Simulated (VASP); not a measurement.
Level of theory: r2SCAN meta-GGA, VASP's PBE PAW potentials (set 64) (plane waves; VASP).

Gaps are without spin-orbit coupling. RbVF3 was run ferromagnetic, in a cell of one formula unit; other magnetic orders weren't tried.

**Question.** Order these relaxed crystals by band gap, smallest first: Si, Fd-3m (227); MgBr2, P-3m1 (164); RbVF3, Pm-3m (221); TiO2, I4_1/amd (141).

**Answer.** Si, Fd-3m (227) (0.80 eV), RbVF3, Pm-3m (221) (2.01 eV), TiO2, I4_1/amd (141) (2.52 eV), MgBr2, P-3m1 (164) (5.22 eV)
